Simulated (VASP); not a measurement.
All values below come from PBEsol GGA, VASP's PBE PAW potentials (set 64) (plane waves; VASP).

The input files of a VASP run:

KPOINTS:
```
Regular mesh
0
G
12 12 12
```

INCAR:
```
ALGO  =  Normal
EDIFF  =  1E-7
ENCUT  =  530
GGA  =  PS
IBRION  =  6
ISIF  =  3
ISMEAR  =  1
LASPH  =  .TRUE.
LCHARG  =  .FALSE.
LMAXMIX  =  4
LREAL  =  .FALSE.
LWAVE  =  .FALSE.
NELM  =  100
NFREE  =  2
NSW  =  1
POTIM  =  0.015
PREC  =  Accurate
SIGMA  =  0.1
SYSTEM  =  Tl
```

POSCAR:
```
Tl
1
   -3.0546194002     3.0546194002     1.6126537200
    3.0546194002    -3.0546194002     1.6126537200
    3.0546194002     3.0546194002    -1.6126537200
Tl
2
Direct
  0.7500000000   0.2500000000   0.5000000000
  0.0000000000   0.0000000000   0.0000000000
```

POTCAR, in this order: Tl_d (PBE.64 set). Program: vasp_std.

The run wrote:

OSZICAR:
```
...
DAV:   5    -0.505941530856E+01    0.22190E-04   -0.70725E-04 18725   0.235E-01    0.396E-02
DAV:   6    -0.505939848509E+01    0.16823E-04   -0.51338E-05 17195   0.627E-02    0.745E-03
DAV:   7    -0.505939806852E+01    0.41658E-06   -0.18302E-06 18749   0.119E-02    0.198E-03
DAV:   8    -0.505939796154E+01    0.10698E-06   -0.16751E-07  9422   0.410E-03    0.198E-04
DAV:   9    -0.505939794224E+01    0.19296E-07   -0.18824E-08  8660   0.145E-03
   8 F= -.50593979E+01 E0= -.50591650E+01  d E =-.698845E-03
       N       E                     dE             d eps       ncg     rms          rms(c)
DAV:   1    -0.511772771960E+01   -0.58330E-01   -0.17524E+00 16681   0.907E+00    0.122E+00
DAV:   2    -0.507954645755E+01    0.38181E-01   -0.15557E-02 16739   0.166E+00    0.731E-01
DAV:   3    -0.505930507722E+01    0.20241E-01   -0.28946E-02 16697   0.212E+00    0.668E-02
DAV:   4    -0.505938755929E+01   -0.82482E-04   -0.15325E-03 17161   0.410E-01    0.359E-02
DAV:   5    -0.505940194087E+01   -0.14382E-04   -0.14989E-05 20017   0.343E-02    0.177E-02
DAV:   6    -0.505939808419E+01    0.38567E-05   -0.68198E-06 17052   0.376E-02    0.341E-03
DAV:   7    -0.505939814161E+01   -0.57415E-07   -0.44602E-07 16862   0.622E-03
   9 F= -.50593981E+01 E0= -.50591652E+01  d E =-.698927E-03
       N       E                     dE             d eps       ncg     rms          rms(c)
DAV:   1    -0.509401080100E+01   -0.34613E-01   -0.17032E+00 16718   0.103E+01    0.824E-01
DAV:   2    -0.507279045408E+01    0.21220E-01   -0.12392E-02 17249   0.134E+00    0.506E-01
DAV:   3    -0.505879763048E+01    0.13993E-01   -0.17265E-02 17262   0.161E+00    0.552E-02
DAV:   4    -0.505880660837E+01   -0.89779E-05   -0.11273E-03 17583   0.333E-01    0.286E-02
DAV:   5    -0.505864271198E+01    0.16390E-03   -0.38097E-05 18185   0.756E-02    0.878E-03
DAV:   6    -0.505862972346E+01    0.12989E-04   -0.53973E-06 17835   0.257E-02    0.108E-03
DAV:   7    -0.505862752982E+01    0.21936E-05   -0.26057E-07 16392   0.448E-03    0.654E-04
DAV:   8    -0.505862737383E+01    0.15599E-06   -0.81970E-09  8759   0.845E-04    0.932E-05
DAV:   9    -0.505862734159E+01    0.32241E-07   -0.16133E-09  8523   0.322E-04
  10 F= -.50586273E+01 E0= -.50582221E+01  d E =-.121559E-02
       N       E                     dE             d eps       ncg     rms          rms(c)
DAV:   1    -0.512871002671E+01   -0.70083E-01   -0.21021E+00 16803   0.109E+01    0.125E+00
DAV:   2    -0.508225337202E+01    0.46457E-01   -0.24768E-02 17024   0.184E+00    0.749E-01
DAV:   3    -0.505851199165E+01    0.23741E-01   -0.40090E-02 17343   0.229E+00    0.773E-02
DAV:   4    -0.505863175127E+01   -0.11976E-03   -0.26334E-03 17256   0.493E-01    0.336E-02
DAV:   5    -0.505862934348E+01    0.24078E-05   -0.54143E-05 19629   0.893E-02    0.161E-02
DAV:   6    -0.505862739735E+01    0.19461E-05   -0.84899E-06 17602   0.341E-02    0.185E-03
DAV:   7    -0.505862745634E+01   -0.58989E-07   -0.25417E-07 16792   0.424E-03
  11 F= -.50586275E+01 E0= -.50582223E+01  d E =-.121556E-02
       N       E                     dE             d eps       ncg     rms          rms(c)
DAV:   1    -0.508506461125E+01   -0.26437E-01   -0.15435E+00 16917   0.897E+00    0.830E-01
DAV:   2    -0.506644183738E+01    0.18623E-01   -0.13383E-02 17316   0.134E+00    0.510E-01
DAV:   3    -0.505810256496E+01    0.83393E-02   -0.20008E-02 17577   0.164E+00    0.579E-02
DAV:   4    -0.505824755065E+01   -0.14499E-03   -0.13018E-03 17611   0.346E-01    0.283E-02
DAV:   5    -0.505859606160E+01   -0.34851E-03   -0.66484E-05 18653   0.873E-02    0.946E-03
DAV:   6    -0.505863073612E+01   -0.34675E-04   -0.86989E-06 17731   0.312E-02    0.152E-03
DAV:   7    -0.505863709493E+01   -0.63588E-05   -0.40035E-07 17944   0.546E-03    0.894E-04
DAV:   8    -0.505863823846E+01   -0.11435E-05   -0.21243E-08  8841   0.131E-03    0.141E-04
DAV:   9    -0.505863837236E+01   -0.13391E-06   -0.46781E-09  8534   0.572E-04    0.540E-05
DAV:  10    -0.505863837805E+01   -0.56889E-08   -0.85123E-10  8404   0.236E-04
  12 F= -.50586384E+01 E0= -.50582334E+01  d E =-.121489E-02
       N       E                     dE             d eps       ncg     rms          rms(c)
DAV:   1    -0.512878520177E+01   -0.70147E-01   -0.20329E+00 16761   0.106E+01    0.125E+00
DAV:   2    -0.508225342320E+01    0.46532E-01   -0.24495E-02 16956   0.183E+00    0.750E-01
DAV:   3    -0.505852155683E+01    0.23732E-01   -0.40104E-02 17325   0.228E+00    0.770E-02
DAV:   4    -0.505864256164E+01   -0.12100E-03   -0.26287E-03 17243   0.492E-01    0.334E-02
DAV:   5    -0.505864038292E+01    0.21787E-05   -0.54192E-05 19373   0.892E-02    0.160E-02
DAV:   6    -0.505863842284E+01    0.19601E-05   -0.85180E-06 17491   0.341E-02    0.189E-03
DAV:   7    -0.505863848160E+01   -0.58755E-07   -0.25890E-07 16826   0.426E-03
  13 F= -.50586385E+01 E0= -.50582335E+01  d E =-.121485E-02
       N       E                     dE             d eps       ncg     rms          rms(c)
DAV:   1    -0.507386375880E+01   -0.15225E-01   -0.24448E+00 16405   0.109E+01    0.630E-01
DAV:   2    -0.506394636747E+01    0.99174E-02   -0.24543E-02 17430   0.167E+00    0.373E-01
DAV:   3    -0.505812176780E+01    0.58246E-02   -0.95029E-03 17280   0.113E+00    0.327E-02
DAV:   4    -0.505816384050E+01   -0.42073E-04   -0.60728E-04 17418   0.226E-01    0.179E-02
DAV:   5    -0.505816486632E+01   -0.10258E-05   -0.90275E-06 19025   0.257E-02    0.903E-03
DAV:   6    -0.505816535993E+01   -0.49361E-06   -0.96744E-07 17387   0.720E-03    0.189E-03
DAV:   7    -0.505816539785E+01   -0.37920E-07   -0.40094E-08  9012   0.169E-03
  14 F= -.50581654E+01 E0= -.50577790E+01  d E =-.115913E-02
       N       E                     dE             d eps       ncg     rms          rms(c)
DAV:   1    -0.505529072031E+01    0.28746E-02   -0.36440E+00 16367   0.104E+01    0.100E-01
DAV:   2    -0.505814067813E+01   -0.28500E-02   -0.28660E-02 17080   0.146E+00    0.434E-02
DAV:   3    -0.505816855098E+01   -0.27873E-04   -0.37486E-04 18639   0.148E-01    0.187E-02
DAV:   4    -0.505816556957E+01    0.29814E-05   -0.15626E-05 17489   0.307E-02    0.218E-03
DAV:   5    -0.505816543234E+01    0.13723E-06   -0.58241E-07 17488   0.524E-03    0.115E-03
DAV:   6    -0.505816539908E+01    0.33258E-07   -0.10858E-07  9040   0.203E-03
  15 F= -.50581654E+01 E0= -.50577790E+01  d E =-.115911E-02
       N       E                     dE             d eps       ncg     rms          rms(c)
DAV:   1    -0.505589827395E+01    0.22672E-02   -0.33430E+00  9542   0.117E+01    0.577E-02
DAV:   2    -0.505843669441E+01   -0.25384E-02   -0.25515E-02 10102   0.159E+00    0.290E-02
DAV:   3    -0.505846127648E+01   -0.24582E-04   -0.33710E-04 11297   0.157E-01    0.177E-02
DAV:   4    -0.505845748829E+01    0.37882E-05   -0.11426E-05 10364   0.279E-02    0.386E-03
DAV:   5    -0.505845669761E+01    0.79068E-06   -0.89333E-07 10721   0.616E-03    0.684E-04
DAV:   6    -0.505845649547E+01    0.20214E-06   -0.10301E-07  5367   0.201E-03    0.196E-04
DAV:   7    -0.505845646178E+01    0.33691E-07   -0.13002E-08  5039   0.965E-04
  16 F= -.50584565E+01 E0= -.50580690E+01  d E =-.116236E-02
       N       E                     dE             d eps       ncg     rms          rms(c)
DAV:   1    -0.505487296795E+01    0.35835E-02   -0.51308E+00  9539   0.139E+01    0.628E-02
DAV:   2    -0.505843601738E+01   -0.35630E-02   -0.35998E-02  9725   0.182E+00    0.316E-02
DAV:   3    -0.505846113179E+01   -0.25114E-04   -0.49704E-04 10933   0.183E-01    0.157E-02
DAV:   4    -0.505845718489E+01    0.39469E-05   -0.16403E-05 10231   0.329E-02    0.471E-03
DAV:   5    -0.505845649629E+01    0.68861E-06   -0.21376E-06 10654   0.896E-03    0.765E-04
DAV:   6    -0.505845644386E+01    0.52429E-07   -0.16387E-07  5522   0.257E-03
  17 F= -.50584564E+01 E0= -.50580690E+01  d E =-.116237E-02
```

OUTCAR:
```
------------------------ aborting loop because EDIFF is reached ----------------------------------------
  FORCE on cell =-STRESS in cart. coord.  units (eV):
  Direction    XX          YY          ZZ          XY          YZ          ZX
  --------------------------------------------------------------------------------------
  Total       -0.0196252      0.0231137      0.0889820      0.0000000      0.0000000      0.0000000
  in kB       -0.5224064      0.6152674      2.3686310      0.0000000      0.0000000      0.0000000
  external PRESSURE =       0.8204974 kB  Pullay stress =       0.0000000 kB
  volume of cell :       60.19
      direct lattice vectors                 reciprocal lattice vectors
    -3.054619400  3.054619400  1.612653720     0.000000000  0.163686514  0.310047962
     3.054619400 -3.054619400  1.612653720     0.163686514  0.000000000  0.310047962
     3.054619400  3.054619400 -1.612653720     0.163686514  0.163686514  0.000000000
 POSITION                                       TOTAL-FORCE (eV/Angst)
 -----------------------------------------------------------------------------------
      0.00000      3.05462      0.79133         0.000000     -0.000000     -0.000558
      0.00000      0.00000      0.00000        -0.000000      0.000000      0.000558
 -----------------------------------------------------------------------------------
    total drift:                                0.000001      0.000000     -0.002395
  FREE ENERGIE OF THE ION-ELECTRON SYSTEM (eV)
  ---------------------------------------------------
  free  energy   TOTEN  =        -5.0584564439 eV

  energy  without entropy=       -5.0572940739  energy(sigma->0) =       -5.05806899

   1 f  =    2.463673 THz    15.479711 2PiTHz   82.179272 cm-1    10.188927 meV
             X         Y         Z           dx          dy          dz
      0.000000  3.054619  0.806327     0.707107   -0.000000    0.000000
      0.000000  0.000000  0.000000    -0.707107    0.000000    0.000000

   2 f  =    2.463673 THz    15.479711 2PiTHz   82.179272 cm-1    10.188927 meV
             X         Y         Z           dx          dy          dz
      0.000000  3.054619  0.806327     0.000000   -0.707107    0.000000
      0.000000  0.000000  0.000000     0.000000    0.707107    0.000000

   3 f  =    0.000000 THz     0.000000 2PiTHz    0.000001 cm-1     0.000000 meV
             X         Y         Z           dx          dy          dz
      0.000000  3.054619  0.806327    -0.595579   -0.379551   -0.035014
      0.000000  0.000000  0.000000    -0.595579   -0.379551   -0.035014

   4 f/i=    0.000000 THz     0.000000 2PiTHz    0.000000 cm-1     0.000000 meV
             X         Y         Z           dx          dy          dz
      0.000000  3.054619  0.806327    -0.225873    0.299119    0.599591
      0.000000  0.000000  0.000000    -0.225873    0.299119    0.599591

   5 f/i=    0.000000 THz     0.000000 2PiTHz    0.000001 cm-1     0.000000 meV
             X         Y         Z           dx          dy          dz
      0.000000  3.054619  0.806327    -0.307029    0.516206   -0.373181
      0.000000  0.000000  0.000000    -0.307029    0.516206   -0.373181

   6 f/i=    0.314731 THz     1.977512 2PiTHz   10.498288 cm-1     1.301621 meV
             X         Y         Z           dx          dy          dz
      0.000000  3.054619  0.806327    -0.000000   -0.000000    0.707107
      0.000000  0.000000  0.000000    -0.000000   -0.000000   -0.707107

 ELASTIC MODULI CONTR FROM IONIC RELAXATION (kBar)
 Direction    XX          YY          ZZ          XY          YZ          ZX
 --------------------------------------------------------------------------------
 XX           0.0000      0.0000      0.0000      0.0000      0.0000      0.0000
 YY           0.0000      0.0000      0.0000      0.0000      0.0000      0.0000
 ZZ           0.0000      0.0000      0.0000      0.0000      0.0000      0.0000
 XY           0.0000      0.0000      0.0000      0.0000      0.0000      0.0000
 YZ           0.0000      0.0000      0.0000      0.0000    -19.0118      0.0000
 ZX           0.0000      0.0000      0.0000      0.0000      0.0000    -19.0118
 --------------------------------------------------------------------------------

 TOTAL ELASTIC MODULI (kBar)
 Direction    XX          YY          ZZ          XY          YZ          ZX
 --------------------------------------------------------------------------------
 XX         572.5938    121.3314    279.0054      0.0000      0.0000      0.0000
 YY         121.3314    572.5938    279.0054     -0.0000      0.0000      0.0000
 ZZ         279.0054    279.0054    428.5701      0.0000      0.0000      0.0000
 XY           0.0000     -0.0000      0.0000   -208.1967      0.0000      0.0000
 YZ           0.0000      0.0000      0.0000      0.0000    -63.6037      0.0000
 ZX           0.0000      0.0000      0.0000      0.0000      0.0000    -63.6036
 --------------------------------------------------------------------------------
```
(Selected blocks of OUTCAR. The stress, forces and energy are those of the last displaced geometry, with one atom moved along z, not of the relaxed cell.)

Finite-difference elastic constants of metals are sensitive to mesh and smearing; shear constants can be off by tens of GPa.

The structure was generated: Tl was put into the beta-Sn type (I4_1/amd), which need not be its known phase. It was relaxed first, but it comes out as no minimum at this mesh and smearing: the optical mode along z is imaginary and the shear moduli are negative. The mode is so soft, and the shear moduli are so small beside their possible error, that a denser mesh could change these signs. Moving an atom along z makes the XX and YY stresses differ, yet the ionic contribution to their moduli is printed as zero, so the total XX and YY moduli leave out relaxation along this mode.
